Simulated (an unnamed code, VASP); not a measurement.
# As in two plane-wave programs, part 2 of 2

One calculation is typed for both programs; each brings its own data sets. How far apart do they land? The cell is taken from a series of runs on this material, whose earlier steps may have relaxed, scaled, displaced or heated it; both programs get it as it stands.

VASP 6.6.1 and the unnamed code.

So far: The structure; VASP: single point, LDA; the unnamed code: single point, LDA; Comparison.

## (5) VASP: single point, LDA, spin-orbit coupling

Level of this step: LDA, spin-orbit coupling; plane waves and PAW (As) (VASP).

With cell and atoms fixed, the geometry can't cause a difference; cores, projectors, grids and the points listed under the comparison can.

Input file INCAR:

```
SYSTEM = As
PREC = Accurate
ENCUT = 400
EDIFF = 1E-06
NELM = 200
ISMEAR = -1
SIGMA = 0.02
LREAL = .FALSE.
ALGO = Normal
GGA = PW92
LNONCOLLINEAR = .TRUE.
MAGMOM = 0 0 0 0 0 0 0 0 0 0 0 0
NBANDS = 32
GGA_COMPAT = .FALSE.
LASPH = .TRUE.
LSORBIT = .TRUE.
LORBIT = 11
LWAVE = .FALSE.
LCHARG = .FALSE.
ISIF = 2
LDIPOL = .TRUE.
IDIPOL = 3
DIPOL = 0.5 0.5 0.5
LVHAR = .TRUE.
EFERMI = MIDGAP
NELMDL = -8
KPAR = 2
```

Input file POSCAR:

```
As
1.0
    4.1751185737      0.0000000000      0.0000000000
    0.0000000000      3.7577730701      0.0000000000
    0.0000000000      0.0000000000     28.0000000000
As
4
Direct
    0.0515937423      0.0000000000      0.5426571205
    0.4484062577      0.5000000000      0.5426571205
    0.5515937423      0.5000000000      0.4573428795
    0.9484062577      0.0000000000      0.4573428795
```

Input file KPOINTS:

```
Automatic mesh
0
Gamma
8 8 1
0 0 0
```

PAW data sets: As (LDA family, release 64).

Started as:

```bash
$ mpirun -np 2 vasp_ncl
```

Numbers of over 12 decimals in the logs are rounded to 6 here.

The log of the run:

```text
[banner, memory and clock lines left out]
running    2 mpi-ranks, on    1 nodes
[...]
[... a notice as in an earlier step ...]

 LDA part: xc-table for (Slater(with rela. corr.)+PW92), standard interpolation
 POSCAR, INCAR and KPOINTS ok, starting setup
[...]
entering main loop
       N       E                     dE             d eps       ncg     rms          rms(c)
DAV:   1     0.133325386634E+03    0.13333E+03   -0.49553E+03  1624   0.683E+02
DAV:   2    -0.147784686313E-01   -0.13334E+03   -0.12651E+03  2456   0.145E+02
DAV:   3    -0.204349901228E+02   -0.20420E+02   -0.20266E+02  2040   0.632E+01
DAV:   4    -0.211422887664E+02   -0.70730E+00   -0.70448E+00  2144   0.147E+01
[...]
DAV:  22    -0.209536165062E+02   -0.90967E-05   -0.19921E-07  1488   0.142E-03    0.266E-04
DAV:  23    -0.209536221541E+02   -0.56479E-05   -0.14366E-07  1432   0.109E-03    0.162E-04
DAV:  24    -0.209536229801E+02   -0.82595E-06   -0.67080E-09  1288   0.331E-04
   1 F= -.20953623E+02 E0= -.20953448E+02  d E =-.350828E-03  mag=    -0.0000     0.0000     0.0000
```

From OUTCAR (step 5):

```text
  Total        0.3215477      0.1879795      0.2290355      0.0000000      0.0000000     -0.0000000
  in kB        1.1727316      0.6855888      0.8353261      0.0000000      0.0000000     -0.0000000
  external PRESSURE =       0.8978822 kB  Pullay stress =       0.0000000 kB

 POSITION                                       TOTAL-FORCE (eV/Angst)
 -----------------------------------------------------------------------------------
      0.21541      0.00000     15.19440         0.052926      0.000000      0.050865
      1.87215      1.87889     15.19440        -0.052926     -0.000000      0.050865
      2.30297      1.87889     12.80560         0.052926      0.000000     -0.050865
      3.95971      0.00000     12.80560        -0.052926     -0.000000     -0.050865
 -----------------------------------------------------------------------------------
    total drift:                                0.000000      0.000000      0.000000

  FREE ENERGIE OF THE ION-ELECTRON SYSTEM (eV)
  ---------------------------------------------------
  free  energy   TOTEN  =       -20.9536229801 eV

  energy  without entropy=      -20.9532721524  energy(sigma->0) =      -20.95344757

 magnetization (x)
# of ion       s       p       d       tot
------------------------------------------
    1        0.000   0.000   0.000   0.000
    2        0.000   0.000   0.000   0.000
    3        0.000   0.000   0.000   0.000
    4        0.000   0.000   0.000   0.000
--------------------------------------------------
tot          0.000   0.000   0.000   0.000

 magnetization (y)
# of ion       s       p       d       tot
------------------------------------------
    1       -0.000   0.000  -0.000  -0.000
    2        0.000  -0.000   0.000   0.000
    3        0.000  -0.000   0.000   0.000
    4       -0.000   0.000  -0.000  -0.000
--------------------------------------------------
tot          0.000   0.000   0.000   0.000

 magnetization (z)
# of ion       s       p       d       tot
------------------------------------------
    1        0.000   0.000   0.000   0.000
    2        0.000   0.000   0.000   0.000
    3        0.000   0.000   0.000   0.000
    4        0.000   0.000   0.000   0.000
--------------------------------------------------
tot          0.000   0.000   0.000   0.000

[... 1 part as in an earlier step ...]

[... 2 further parts left out ...]
[key lines of the parts left out:]
E-fermi :  -2.2562
```

## (6) the unnamed code: single point, LDA, spin-orbit coupling

The same cell, functional (in two slightly different forms), mesh and smearing now go to the unnamed code, which takes its cutoff from its data sets.

The cell is taken from a series of runs on this material, whose earlier steps may have relaxed, scaled, displaced or heated it; both programs get it as it stands.

Input file input.yaml:

```yaml
crystal:
  lattice:
    - [4.1751185737, 0.0, 0.0]
    - [0.0, 3.7577730701, 0.0]
    - [0.0, 0.0, 28.0]
  atoms:
    - { symbol: As, position: [0.0515937423, 0.0, 0.5426571205] }
    - { symbol: As, position: [0.4484062577, 0.5, 0.5426571205] }
    - { symbol: As, position: [0.5515937423, 0.5, 0.4573428795] }
    - { symbol: As, position: [0.9484062577, 0.0, 0.4573428795] }
  periodic: [true, true, false]
kpoints:
  mp_grid: { grid: [8, 8, 1] }
  band_path:
    path: [[0, 0, 0], [0.5, 0, 0], [0.5, 0.5, 0], [0, 0.5, 0], [0, 0, 0]]
    npoints: 10
hamiltonian:
  xc: lda
  pseudopotentials: { kind: paw_fr, paw: { folder: soft_1 }, xc_functional: pbe }
scf:
  occupations: { method: fermi_dirac, width: 0.02 }
  n_extra_bands: 10
magnetization:
  noncollinear: true
  spin_orbit: true
output:
  eigenvalues: true
```

Started as:

```bash
$ dft run input.yaml --threads 4 --pin off --max-ram 17510MiB --backend cpu --events-out ev --progress --plain --runs-dir out
```

The log of the run:

```text
[...]
non-collinear run that drives no moment, with spin-orbit: no starting moment large enough to seed its density (crystal.atoms[].spin), no starting occupations that ask for one, no magnetisation constraint and no magnetic field, so the semilocal B_xc is pinned to zero
Crystal: 4 atoms, lattice volume = 439.296 Å³
Basis set: ecut = 420 eV, 8597 PW (Γ)
[...]
k-point 1: bands = [... 56 lower, -6.1934, -6.1934, -4.6423, -4.6423, -3.9144, -3.9144, -1.7747 (-1.7747°), -1.7747 (-1.7747°), ... 6 higher]
  k-point 2: bands = [... 56 lower, -5.9794, -5.9794, -5.2245, -5.2245, -3.4829, -3.4829, -3.0107, -3.0107, ... 6 higher]
  k-point 24: bands = [... 56 lower, -6.4981, -6.4981, -6.4045, -6.4045, -1.7834, -1.7834, -1.7408, -1.7408, ... 6 higher]
  ° read free of the cell's end (the report's vacuum.weakly_bound_levels)
[key lines of the parts left out:]
SCF converged after 8 iterations
Magnetization: |M| = 0.0000 μB,  M = (+0.0000, +0.0000, +0.0000) μB
Free energy (F): -19094.526819 eV
Fermi energy:    -4.110162 eV
```

Elapsed: 1.8 min, on 4 threads of Arm Neoverse V2, shared host; peak memory 2.4 GiB.

## (7) Comparison

What differs besides the data sets and the points named for the pairs above, as far as they apply: spin-orbit coupling enters by fully relativistic files in the unnamed code and inside the spheres in VASP; the data sets hold 60 valence electrons in the unnamed code (on its PAW fully relativistic soft_1 files) and 20 in VASP. Total energies have different zeros and are not compared.

Both answers:

| quantity | unnamed code | VASP | difference |
| --- | --- | --- | --- |
| gap on the k mesh (eV) | 0.109 | 0.118 | -0.009 |

A gap on the mesh is an upper bound, since the band edges may lie between its points. Where the cell holds vacuum, a pressure given here is an average over it and none of the material.

## (8) What came out

```
difference in gap on the k mesh (single point, LDA)                      : 0.015 eV
difference in gap on the k mesh (single point, LDA, spin-orbit coupling) : -0.0089 eV
```

The difference in gap on the k mesh is 0.015 eV (single point, LDA), within the 0.08 eV picked in this series as the mark of a large difference. The data sets hold unlike numbers of valence electrons (60 in the unnamed code and 20 in VASP), so part of the differences may come from the potentials. Such differences can come from data sets, numerical settings and the points named under the comparisons, not from the functional's error against experiment.

[Lines on the potential files, build, host, timing and source positions are cut from VASP's logs without a mark.]

[Logs are printed without paths, hosts, clocks, repeated set-up lines and the standing remarks that a program may print on its own settings, such as how far it seeks lower states.]

[Hosts, paths, dates, database ids (printed as entryN), source tags and the programs' standing remarks are cut or masked in the printed files.]

[VASP runs that did not converge can be left out without a line of their own.]
